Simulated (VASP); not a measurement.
Computed with PBE GGA, VASP's PBE PAW potentials (set 64) (plane waves; VASP).

A VASP calculation is set up with these files.

### INCAR
```
! general
SYSTEM =SrO
PREC   =Accurate
ENCUT  =800
LREAL  =.False.
LASPH  =.True.

! electronic loop
EDIFF  =1E-6
NELM   =100
ALGO   =Normal
LMAXMIX=4

! smearing
ISMEAR =0
SIGMA  =0.05

! functional
GGA    =PE

! ions
ISIF   =2

! output
LWAVE  =.False.
LCHARG =.False.
```

**POSCAR**
```
SrO
1.0
  0.0000000000   2.5739230000   2.5495790000
  2.5541340000   0.0000000000   2.5495790000
  2.5541340000   2.5739230000   0.0000000000
Sr O
1 1
direct
  0.0000000000   0.0000000000   0.0000000000
  0.4960160000   0.5039840000   0.5039840000
```

### KPOINTS
```
K-points
0
Gamma
8 8 8
0 0 0
```

POTCAR, in this order: Sr_sv O (PBE.64 set). Program: vasp_std.

Output of the run:

File OUTCAR:
```
 ion  position               nearest neighbor table
   1  0.000  0.000  0.000-   2 2.53   2 2.55   2 2.55   2 2.57   2 2.57   2 2.57
   2  0.496  0.504  0.504-   1 2.53   1 2.55   1 2.55   1 2.57   1 2.57   1 2.57
  LATTYP: Found a face centered orthorhombic cell.
 ALAT       =     5.0991580000
 B/A-ratio  =     1.0017865695
 C/A-ratio  =     1.0095482431
 Subroutine PRICEL returns:
 Original cell was already a primitive cell.
 Subroutine GETGRP returns: Found  4 space group operations
The static configuration has the point symmetry C_2v.
The dynamic configuration has the point symmetry C_2v.
 Subroutine INISYM returns: Found  4 space group operations
 Subroutine IBZKPT returns following result:
 Found     95 irreducible k-points:

 Following reciprocal coordinates:
            Coordinates               Weight
  0.000000  0.000000  0.000000      1.000000
  0.125000  0.000000  0.000000      8.000000
  0.250000  0.000000  0.000000      8.000000
  0.375000  0.000000  0.000000      8.000000
  0.500000  0.000000  0.000000      4.000000
  0.125000  0.125000  0.000000      2.000000
  0.250000  0.125000  0.000000      8.000000
  0.375000  0.125000  0.000000      8.000000
  0.500000  0.125000  0.000000      8.000000
 -0.375000  0.125000 -0.000000      8.000000
 -0.250000  0.125000 -0.000000      8.000000
 -0.125000  0.125000 -0.000000      4.000000
  0.250000  0.250000  0.000000      2.000000
  0.375000  0.250000  0.000000      8.000000
  0.500000  0.250000  0.000000      8.000000
 -0.375000  0.250000 -0.000000      8.000000
 -0.250000  0.250000 -0.000000      4.000000
  0.375000  0.375000  0.000000      2.000000
  0.500000  0.375000  0.000000      8.000000
 -0.375000  0.375000  0.000000      4.000000
  0.500000  0.500000  0.000000      1.000000
  0.125000  0.000000  0.125000      2.000000
...
```

OSZICAR:
```
       N       E                     dE             d eps       ncg     rms          rms(c)
DAV:   1     0.100279317086E+03    0.10028E+03   -0.11327E+04  2280   0.184E+03
DAV:   2    -0.944584713375E+01   -0.10973E+03   -0.10050E+03  3020   0.299E+02
DAV:   3    -0.140845941804E+02   -0.46387E+01   -0.45961E+01  3004   0.600E+01
DAV:   4    -0.142394918200E+02   -0.15490E+00   -0.15484E+00  3192   0.924E+00
DAV:   5    -0.142409824501E+02   -0.14906E-02   -0.14906E-02  2960   0.896E-01    0.173E+01
DAV:   6    -0.121450068923E+02    0.20960E+01   -0.10378E+01  2628   0.246E+01    0.206E+01
DAV:   7    -0.120407751551E+02    0.10423E+00   -0.56963E-01  2860   0.687E+00    0.118E+01
DAV:   8    -0.120324515879E+02    0.83236E-02   -0.13743E-01  2456   0.417E+00    0.838E-01
DAV:   9    -0.120329478838E+02   -0.49630E-03   -0.14012E-02  3204   0.101E+00    0.212E-01
DAV:  10    -0.120336120902E+02   -0.66421E-03   -0.11779E-03  2432   0.357E-01    0.476E-02
DAV:  11    -0.120337163555E+02   -0.10427E-03   -0.17835E-04  2840   0.121E-01    0.421E-02
DAV:  12    -0.120337314330E+02   -0.15077E-04   -0.26772E-05  2456   0.528E-02    0.228E-02
DAV:  13    -0.120337301459E+02    0.12871E-05   -0.37296E-06  2904   0.228E-02    0.240E-03
DAV:  14    -0.120337299835E+02    0.16242E-06   -0.36004E-07  1400   0.629E-03
   1 F= -.12033730E+02 E0= -.12033730E+02  d E =-.169357E-23
```

OUTCAR:
```
------------------------ aborting loop because EDIFF is reached ----------------------------------------
  FORCE on cell =-STRESS in cart. coord.  units (eV):
  Direction    XX          YY          ZZ          XY          YZ          ZX
  --------------------------------------------------------------------------------------
  Total        1.0781959      0.8237818      1.1262503      0.0000000      0.0000000      0.0000000
  in kB       51.5312342     39.3717823     53.8279459      0.0000000      0.0000000      0.0000000
  external PRESSURE =      48.2436541 kB  Pullay stress =       0.0000000 kB
  volume of cell :       33.52
      direct lattice vectors                 reciprocal lattice vectors
     0.000000000  2.573923000  2.549579000    -0.195761068  0.194256005  0.196110809
     2.554134000  0.000000000  2.549579000     0.195761068 -0.194256005  0.196110809
     2.554134000  2.573923000  0.000000000     0.195761068  0.194256005 -0.196110809
  FREE ENERGIE OF THE ION-ELECTRON SYSTEM (eV)
  ---------------------------------------------------
  free  energy   TOTEN  =       -12.0337299835 eV

  energy  without entropy=      -12.0337299835  energy(sigma->0) =      -12.03372998
```
(Selected blocks of OUTCAR.)

### OUTCAR
```
 val. band max:        1.7390037285   @ k =   0.0000   0.0000   0.0000

 cond. band min:       4.9757226219   @ k =   0.5000   0.5000   0.0000


 Fermi energy:         2.0747293628

 k-point     1 :       0.0000    0.0000    0.0000
  band No.  band energies     occupation
      1     -30.6125      2.00000
      2     -13.3792      2.00000
      3     -12.2398      2.00000
      4     -12.2332      2.00000
      5     -12.2332      2.00000
      6       1.7036      2.00000
      7       1.7324      2.00000
      8       1.7390      2.00000
      9       5.8102      0.00000
     10       7.9281      0.00000
     11       7.9857      0.00000
     12       8.0009      0.00000

 k-point     2 :       0.1250    0.0000    0.0000
  band No.  band energies     occupation
      1     -30.5913      2.00000
      2     -13.7467      2.00000
      3     -12.2519      2.00000
      4     -12.2454      2.00000
      5     -11.9182      2.00000
      6       1.2688      2.00000
      7       1.5149      2.00000
      8       1.5327      2.00000
      9       6.5111      0.00000
     10       7.8208      0.00000
     11       8.2634      0.00000
     12       8.3010      0.00000

 k-point     3 :       0.2500    0.0000    0.0000
  band No.  band energies     occupation
      1     -30.5397      2.00000
      2     -14.3293      2.00000
      3     -12.2847      2.00000
      4     -12.2726      2.00000
      5     -11.4606      2.00000
      6       0.4361      2.00000
      7       1.0831      2.00000
      8       1.0929      2.00000
      9       7.7599      0.00000
     10       8.0626      0.00000
     11       9.1118      0.00000
     12       9.1358      0.00000

 k-point     4 :       0.3750    0.0000    0.0000
  band No.  band energies     occupation
      1     -30.4872      2.00000
      2     -14.7668      2.00000
      3     -12.3170      2.00000
      4     -12.2992      2.00000
      5     -11.1482      2.00000
      6      -0.2244      2.00000
...
```

The compound is SrO in the rock salt structure. The cell was not relaxed at this level, atoms are displaced from their ideal sites. The run is one of a series of settings (ENCUT = 800 against the base run), some of them coarse on purpose.
